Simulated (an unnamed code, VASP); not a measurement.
# Cd (linear Cd chain) in two plane-wave programs

One calculation is typed for both programs; each brings its own data sets. How far apart do they land? The structure shown is the end of the unnamed-code relaxation below.

Main program and level: unnamed code; plane waves, with VASP 6.6.1 beside it; PBE.

## (1) The structure

The cell holds 1 atom: 1 Cd. Cell: a = 7.500 Å, b = 7.500 Å, c = 3.258 Å, α = 90.0°, β = 90.0°, γ = 90.0°. Vacuum lies along a and b. The structure's axis is c.

As a file:

```cif
data_structure
_symmetry_space_group_name_H-M 'P 1'
_symmetry_Int_Tables_number 1
_cell_length_a 7.5000
_cell_length_b 7.5000
_cell_length_c 3.2582
_cell_angle_alpha 90.000
_cell_angle_beta 90.000
_cell_angle_gamma 90.000
_cell_volume 183.27
loop_
_atom_site_label
_atom_site_type_symbol
_atom_site_fract_x
_atom_site_fract_y
_atom_site_fract_z
_atom_site_occupancy
Cd1 Cd 0.50000 0.50000 0.00000 1
```

## (2) the unnamed code: relaxation, PBE

The unnamed code runs on its default PAW (the set named soft_2) files.

This run makes the geometry at which the two programs are then compared.

File input.yaml:

```yaml
crystal:
  lattice:
    - [7.5, 0.0, 0.0]
    - [0.0, 7.5, 0.0]
    - [0.0, 0.0, 2.6784]
  atoms:
    - { symbol: Cd, position: [0.5, 0.5, 0.0] }
kpoints:
  mp_grid: { grid: [1, 1, 30] }
scf:
  occupations: { method: fermi_dirac, width: 0.05 }
hamiltonian:
  xc: pbe
relax:
  cell: { fix: [a, b, alpha, beta, gamma] }
  max_steps: 60
```

Command:

```console
dft run input.yaml --threads 4 --pin off --max-ram 8192MiB --backend cpu --events-out ev --progress --plain --runs-dir out
```

Numbers of over 12 decimals in the logs are rounded to 6 here.

The program printed:

```text
Engine: dft, aarch64-unknown-linux-gnu
Pseudopotentials: kind: paw
Pseudopotential: Cd, paw, valence charge 20, recommended cutoff 420 eV (normal), Cd.paw
Functional definition: PBE
  parameter kappa = 0.804
  parameter beta = 0.066725
  exchange = pbe_x(kappa = kappa, mu = beta*pi^2/3)
  correlation = pbe_c(beta = beta)
Crystal: 1 atoms, lattice volume = 150.660 Å³
Basis set: ecut = 420 eV, 3009 PW (Γ), exchange–correlation on 108×108×36 points (8 copies of the dense FFT grid, shifted against one another)
Bands: 14, of which v1, the nominal top of the filled ones, is band 10 counted from 1 (9 counted from 0)
Symmetry: 16 space group operations
Space group: P4/mmm (ITA 123), of the structure as read, at distance tolerance 5.3e-5 Å
k-points: 16 of 30
Non-local potential: Cd, projectors of the file, l = 0: 3, l = 1: 2, l = 2: 2, l = 3: 1
PAW form: soft (Blöchl's): semilocal exchange-correlation on the pseudo side does not see the compensation charge
PAW one-centre angular grid: Cd, 590 points (default); XC on 64 Gauss nodes
Initial density: superposition of atomic densities (neutral atoms: chi_scale 0, normalization atom), corrected by the library's trained network
Initial wavefunctions: pseudopotential atomic-orbital guess
Functional: x = pbe(κ = 0.804, μ = 0.219515), c = pbe(β = 0.066725)
SCF iter   1: F=—  HF=-8253.716482 eV  |F-HF|=—  |Δ(HF+E_count)|=         —  Δρ=2.52e-3  dr2=1.86e-2  ethr=1.77e-3  ⟨swp⟩=5.3  Hψ=1193  notcnv=0
preconditioner: auto → LDOS  [insulator: Δε(μ)=0.411 eV  Ē_g=11.373 eV  σ=0.050 eV  W_gap=0.50  n_scr=20 (ndim 8)  ℏωp=10.5 eV  f_vac=0.718  D(μ)=0.95/eV (n_scr^D=4)  ε∞_Penn≈1.8  β→1.0]
SCF iter   2: F=—  HF=-8253.711495 eV  |F-HF|=—  |Δ(HF+E_count)|=   4.99e-3  Δρ=9.48e-4  dr2=1.15e-3  ethr=9.28e-5  ⟨swp⟩=2.8  Hψ=517  notcnv=0
SCF iter   3: F=—  HF=-8253.711953 eV  |F-HF|=—  |Δ(HF+E_count)|=   4.58e-4  Δρ=5.95e-4  dr2=6.55e-4  ethr=5.74e-6  ⟨swp⟩=2.0  Hψ=432  notcnv=0
SCF iter   4: F=—  HF=-8253.711839 eV  |F-HF|=—  |Δ(HF+E_count)|=   1.14e-4  Δρ=3.77e-4  dr2=1.86e-4  ethr=3.27e-6  ⟨swp⟩=2.1  Hψ=432  notcnv=0
SCF iter   5: F=—  HF=-8253.711779 eV  |F-HF|=—  |Δ(HF+E_count)|=   6.00e-5  Δρ=8.48e-5  dr2=1.12e-5  ethr=9.31e-7  ⟨swp⟩=2.1  Hψ=312  notcnv=0
SCF iter   6: F=—  HF=-8253.711803 eV  |F-HF|=—  |Δ(HF+E_count)|=   2.37e-5  Δρ=1.49e-5  dr2=3.52e-7  ethr=5.62e-8  ⟨swp⟩=2.0  Hψ=320  notcnv=0
SCF iter   7: F=-8253.711803 eV  HF=-8253.711803 eV  |F-HF|=1.69e-9  |Δ(HF+E_count)|=   2.74e-8  Δρ=1.50e-6  dr2=3.46e-9  ethr=5.00e-10  ⟨swp⟩=4.1  Hψ=717  notcnv=0
SCF 1 converged in 7 iterations: F = -8253.711803 eV  dr2 = 3.46e-9
  greatest PAW one-centre occupation: 1.000 electrons in one spin orbital (limit 2), on the Cd atom at site 0 (counted from 0), in its partial waves of l = 0
relax step   1: F+E_penalty+E_count = -8253.71180265 eV  Δ(F+E_penalty+E_count) = +0.000e0 eV  max|allowed force component| = 0.000e0 eV/Å  Δτ_max = 0.0000 Å  P = +0.725 GPa  Ω = 150.660 Å³  fix = [a, b, alpha, beta, gamma]  reactions: a -0.113, b -0.113 GPa  (7 SCF iters, dr2 threshold 1.00e-7 eV, accepted)
[...]
relax step   9: F+E_penalty+E_count = -8253.82962490 eV  Δ(F+E_penalty+E_count) = -2.422e-3 eV  max|allowed force component| = 0.000e0 eV/Å  Δτ_max = 0.0000 Å  P = -0.065 GPa  Ω = 178.076 Å³  energy of the carried Pulay correction = -1.304e-4 eV  fix = [a, b, alpha, beta, gamma]  reactions: a -0.153, b -0.153 GPa  (5 SCF iters, dr2 threshold 8.76e-8 eV, accepted)
[...]
relax step  10: F+E_penalty+E_count = -8253.83106079 eV  Δ(F+E_penalty+E_count) = -1.436e-3 eV  max|allowed force component| = 0.000e0 eV/Å  Δτ_max = 0.0000 Å  P = -0.092 GPa  Ω = 181.998 Å³  energy of the carried Pulay correction = -3.083e-4 eV  fix = [a, b, alpha, beta, gamma]  reactions: a -0.152, b -0.152 GPa  (5 SCF iters, dr2 threshold 3.00e-8 eV, accepted)
[...]
relax step  11: F+E_penalty+E_count = -8253.83113021 eV  Δ(F+E_penalty+E_count) = -6.942e-5 eV  max|allowed force component| = 0.000e0 eV/Å  Δτ_max = 0.0000 Å  P = -0.099 GPa  Ω = 183.272 Å³  energy of the carried Pulay correction = -3.646e-4 eV  fix = [a, b, alpha, beta, gamma]  reactions: a -0.152, b -0.152 GPa  (6 SCF iters, accepted)
[...]
relax step  12: F+E_penalty+E_count = -8253.83143950 eV  Δ(F+E_penalty+E_count) = -3.093e-4 eV  max|allowed force component| = 0.000e0 eV/Å  Δτ_max = 0.0000 Å  P = -0.101 GPa  Ω = 183.272 Å³  fix = [a, b, alpha, beta, gamma]  reactions: a -0.152, b -0.152 GPa  stress off target by 2.84e-3 GPa on what of the cell is left free  SCF on the basis re-selected at this cell (its energy is not comparable with the rows above)  (5 SCF iters)
basis re-selected at this cell: Δ(F+E_penalty+E_count) = -3.093e-4 eV, ΔP = -0.001 GPa vs the last step (what re-selecting the basis moved, of the pressure what is left beyond the Pulay correction that the steps carried, after the strain that the cell walked since its last selection, with what the two solves' SCF thresholds leave and, on support functions, any second-order correction that the steps lacked; it is no measure of the basis error at this ecutwfc). This SCF's stress stands 2.84e-3 GPa from its target on what of the cell is left free (relax.cell.stress_tol is 5.00e-2 GPa) and its largest allowed force component is 0.00e0 eV/Å (relax.f_tol is 1.00e-2 eV/Å): [rest of the remark cut]
SCF converged after 5 iterations
Free energy (F): -8253.831439 eV
Harris-Foulkes:  -8253.831439 eV  (|F-HF|=1.64e-11)
Internal energy: -8253.831436 eV  (E = F + TS)
E sigma→0 (E₀):  -8253.831438 eV
Entropy (-TS):   -0.000004 eV (-0.004 meV/atom)
Fermi energy:    -0.993947 eV
--- Per-component energies (eV) ---
  E_band       = -700.195504
  E_kinetic    = 505.116104
  E_local      = -6491.850683  (includes V_loc(G=0)·N_el)
  E_nonlocal   = 31.758532
  E_hartree    = 3007.483289
  E_xc         = -175.516528
  E_vxc        = -219.748147  (∫ρ·V_xc dr)
  E_paw        = -4082.991406  (= ΣΔE_a)
  E_vpaw       = -540.437757  (= ΣTr[D̂ρ^β])
  E_aug_tail   = 0.000014  (compensation charges beyond the density's cutoff)
  E_ewald      = -1047.830757
  E_smearing   = -0.000004  (= −TS)
  E_closure    = 0.000000  (closes the sum)
  Σ components = -8253.831439   (vs F -8253.831439, Δ=0.00e0)
--- Forces (eV/Å), atoms counted from 1 ---
  atom   1  Cd     0.00000000     0.00000000     0.00000000
  max |Σ_I F_I| component: 3.28e-28 eV/Å
--- Stress (GPa, compression-positive) ---
       -0.152395       0.000000       0.000000
        0.000000      -0.152395       0.000000
        0.000000       0.000000       0.002839
  P = ⅓ Tr σ = -0.1007 GPa (-1.007 kbar)
--- Relaxed structure (10 steps of the walk, 10 accepted, 2 SCFs on fresh bases) ---
  F+E_penalty+E_count = -8253.83143950 eV   max|allowed force component| = 0.000e0 eV/Å   (the final SCF, on the basis selected at the relaxed cell)
  cell:  # Å, volume = 183.2716 Å³
    - [7.5, 0.0, 0.0]
    - [0.0, 7.5, 0.0]
    - [0.0, 0.0, 3.258162]
  atoms:
    - { symbol: Cd, position: [0.5, 0.5, 0.0] }
```

It took 5.6 s on 4 threads of Arm Neoverse V2, shared host.

## (3) VASP: single point, PBE

The same cell, functional, mesh and smearing now go to VASP, with its own data sets.

Lines of VASP's logs that name or quote its potential files are left out.

File INCAR:

```
SYSTEM = Cd
PREC = Accurate
ENCUT = 520
EDIFF = 1E-6
ISMEAR = -1
SIGMA = 0.05
LREAL = .False.
LASPH = .True.
NELM = 80
ALGO = Normal
ISIF = 2
LWAVE = .False.
LCHARG = .True.
GGA = PE
LELF = .True.
LVHAR = .True.
NBANDS = 12
```

File POSCAR:

```
Cd
1.0
    7.5000000000      0.0000000000      0.0000000000
    0.0000000000      7.5000000000      0.0000000000
    0.0000000000      0.0000000000      3.2581624158
Cd
1
Direct
    0.5000000000      0.5000000000      0.0000000000
```

File KPOINTS:

```
Automatic mesh
0
Gamma
  1 1 30
  0 0 0
```

PAW data sets: Cd (PBE family, release 64).

Command:

```console
mpirun -np 1 vasp_std > vasp.out
```

The program printed:

```text
[banner, memory and clock lines left out]
POSCAR found type information on POSCAR Cd
 POSCAR found :  1 types and       1 ions
 LDA part: xc-table for (Slater+PW92), standard interpolation
 POSCAR, INCAR and KPOINTS ok, starting setup
 FFT: planning ... GRIDC
 FFT: planning ... GRID_SOFT
 FFT: planning ... GRID
 WAVECAR not read
 entering main loop
N       E                     dE             d eps       ncg     rms          rms(c)
DAV:   1     0.796284379296E+02    0.79628E+02   -0.40793E+03   384   0.705E+02
DAV:   2     0.341509031533E+01   -0.76213E+02   -0.69365E+02   448   0.178E+02
DAV:   3    -0.127092405167E+00   -0.35422E+01   -0.35343E+01   412   0.496E+01
DAV:   4    -0.138984208478E+00   -0.11892E-01   -0.11891E-01   432   0.328E+00
DAV:   5    -0.139070065106E+00   -0.85857E-04   -0.85852E-04   500   0.212E-01    0.603E-01
DAV:   6    -0.137147481810E+00    0.19226E-02   -0.49557E-03   420   0.673E-01    0.425E-01
DAV:   7    -0.136493130852E+00    0.65435E-03   -0.26723E-03   416   0.403E-01    0.130E-01
DAV:   8    -0.136518839560E+00   -0.25709E-04   -0.37433E-04   424   0.173E-01    0.395E-02
DAV:   9    -0.136549050035E+00   -0.30210E-04   -0.81035E-05   408   0.529E-02    0.111E-02
DAV:  10    -0.136550182654E+00   -0.11326E-05   -0.12927E-06   472   0.834E-03    0.361E-03
DAV:  11    -0.136551432727E+00   -0.12501E-05   -0.36519E-06   408   0.852E-03    0.138E-03
DAV:  12    -0.136551336066E+00    0.96661E-07   -0.55454E-07   400   0.428E-03
   1 F= -.13655134E+00 E0= -.13654956E+00  d E =-.354539E-05
```

Hardware: 1 MPI rank of an x86-64 processor (model not recorded), shared host.

OUTCAR, selected parts (step 3):

```text
 ion  position               nearest neighbor table
   1  0.500  0.500  0.000-

----------------------------------------------------------------------------------------

  volume of cell :     183.2716

  direct lattice vectors                    reciprocal lattice vectors
     7.500000000  0.000000000  0.000000000     0.133333333  0.000000000  0.000000000
     0.000000000  7.500000000  0.000000000     0.000000000  0.133333333  0.000000000
     0.000000000  0.000000000  3.258162416     0.000000000  0.000000000  0.306921471

 Following reciprocal coordinates:
            Coordinates               Weight
  0.000000  0.000000  0.000000      1.000000
  0.000000  0.000000  0.033333      2.000000
  0.000000  0.000000  0.066667      2.000000
  0.000000  0.000000  0.100000      2.000000
  0.000000  0.000000  0.133333      2.000000
  0.000000  0.000000  0.166667      2.000000
  0.000000  0.000000  0.200000      2.000000
  0.000000  0.000000  0.233333      2.000000
  0.000000  0.000000  0.266667      2.000000
  0.000000  0.000000  0.300000      2.000000
  0.000000  0.000000  0.333333      2.000000
  0.000000  0.000000  0.366667      2.000000
  0.000000  0.000000  0.400000      2.000000
  0.000000  0.000000  0.433333      2.000000
  0.000000  0.000000  0.466667      2.000000
  0.000000  0.000000  0.500000      1.000000
   k-points           NKPTS =     16   k-points in BZ     NKDIM =     16   number of bands    NBANDS=     12
   number of dos      NEDOS =    301   number of ions     NIONS =      1
   total plane-waves  NPLWV =  75264
   dimension x,y,z NGX =    56 NGY =   56 NGZ =   24
   dimension x,y,z NGXF=   112 NGYF=  112 NGZF=   48
   ions per type =               1
   NGX,Y,Z   is equivalent  to a cutoff of  12.41, 12.41, 12.25 a.u.
   NGXF,Y,Z  is equivalent  to a cutoff of  24.83, 24.83, 24.49 a.u.
 SYSTEM =  Cd
   PREC   = accura    normal or accurate (medium, high low for compatibility)
   ISTART =      0    job   : 0-new  1-cont  2-samecut
   ICHARG =      2    charge: 1-file 2-atom 10-const
   ISPIN  =      1    spin polarized calculation?
[...]
Fermi energy:        -2.3753939830

 k-point     1 :       0.0000    0.0000    0.0000
  band No.  band energies     occupation
      1     -11.3460      2.00000
      2     -11.0526      2.00000
      3     -11.0524      2.00000
      4     -10.8587      2.00000
      5     -10.8587      2.00000
      6      -6.2304      2.00000
      7      -1.1685      0.00000
      8      -1.1685      0.00000
      9       0.1925      0.00000
     10       1.4391      0.00000
     11       3.4140      0.00000
     12       3.4284      0.00000

 k-point     2 :       0.0000    0.0000    0.0333
  band No.  band energies     occupation
      1     -11.3390      2.00000
      2     -11.0522      2.00000
      3     -11.0519      2.00000
      4     -10.8619      2.00000
      5     -10.8619      2.00000
      6      -6.2154      2.00000
      7      -1.1506      0.00000
      8      -1.1506      0.00000
      9       0.2079      0.00000
     10       1.4545      0.00000
     11       3.4290      0.00000
     12       3.4444      0.00000

 k-point     3 :       0.0000    0.0000    0.0667
  band No.  band energies     occupation
      1     -11.3182      2.00000
      2     -11.0510      2.00000
      3     -11.0507      2.00000
      4     -10.8715      2.00000
      5     -10.8715      2.00000
      6      -6.1704      2.00000
      7      -1.0970      0.00000
      8      -1.0970      0.00000
      9       0.2540      0.00000
     10       1.5008      0.00000
     11       3.4741      0.00000
     12       3.4924      0.00000

------------------------ aborting loop because EDIFF is reached ----------------------------------------

  FORCE on cell =-STRESS in cart. coord.  units (eV):
  Direction    XX          YY          ZZ          XY          YZ          ZX
  --------------------------------------------------------------------------------------
  augment    32.37428    32.37428    32.60424     0.00000    -0.00000    -0.00000
  -------------------------------------------------------------------------------------
  Total       -0.1744469     -0.1744469      0.0174178      0.0000000      0.0000000      0.0000000
  in kB       -1.5250309     -1.5250309      0.1522679      0.0000000      0.0000000      0.0000000
  external PRESSURE =      -0.9659313 kB  Pullay stress =       0.0000000 kB

 VOLUME and BASIS-vectors are now :
 -----------------------------------------------------------------------------
  energy-cutoff  :      520.00
  volume of cell :      183.27
      direct lattice vectors                 reciprocal lattice vectors
     7.500000000  0.000000000  0.000000000     0.133333333  0.000000000  0.000000000
     0.000000000  7.500000000  0.000000000     0.000000000  0.133333333  0.000000000
     0.000000000  0.000000000  3.258162416     0.000000000  0.000000000  0.306921471

 POSITION                                       TOTAL-FORCE (eV/Angst)
 -----------------------------------------------------------------------------------
      3.75000      3.75000      0.00000         0.000000      0.000000      0.000000
 -----------------------------------------------------------------------------------
    total drift:                                0.000000      0.000000      0.000000

  FREE ENERGIE OF THE ION-ELECTRON SYSTEM (eV)
  ---------------------------------------------------
  free  energy   TOTEN  =        -0.1365513361 eV

  energy  without entropy=       -0.1365477907  energy(sigma->0) =       -0.13654956

[... 13 further parts left out ...]
```

## (4) Side by side

Known differences besides the potentials themselves: the data sets hold 20 valence electrons in the unnamed code (on its default PAW (the set named soft_2) files) and 12 in VASP; the cutoff is 420 eV in the unnamed code and 520 eV in VASP; the unnamed code's pressure holds a Pulay correction, VASP's none. Total energies have different zeros and are not compared.

Both answers:

```csv
quantity,unnamed code,VASP,difference
pressure (GPa),-0.10,-0.10,0.00
gap on the k mesh (eV),0.993,0.996,-0.003
```

A gap on the mesh is an upper bound, since the band edges may lie between its points.

## (5) What came out

| Quantity | Value |
| --- | --- |
| difference in gap on the k mesh (single point, PBE) | -0.0034 eV |

The difference in gap on the k mesh is -0.0034 eV (single point, PBE), within the 0.08 eV picked in this series as the mark of a large difference. The data sets hold unlike numbers of valence electrons (20 in the unnamed code and 12 in VASP), so part of the differences may come from the potentials. 1 further pair of this series is not shown here. Such differences can come from data sets, numerical settings and the points named under the comparisons, not from the functional's error against experiment.

[Lines on the potential files, build, host, timing and source positions are cut from VASP's logs without a mark.]

[Logs are printed without paths, hosts, clocks, repeated set-up lines and the standing remarks that a program may print on its own settings, such as how far it seeks lower states.]

[Hosts, paths, dates, database ids (printed as entryN), source tags and the programs' standing remarks are cut or masked in the printed files.]

[VASP runs that did not converge can be left out without a line of their own.]
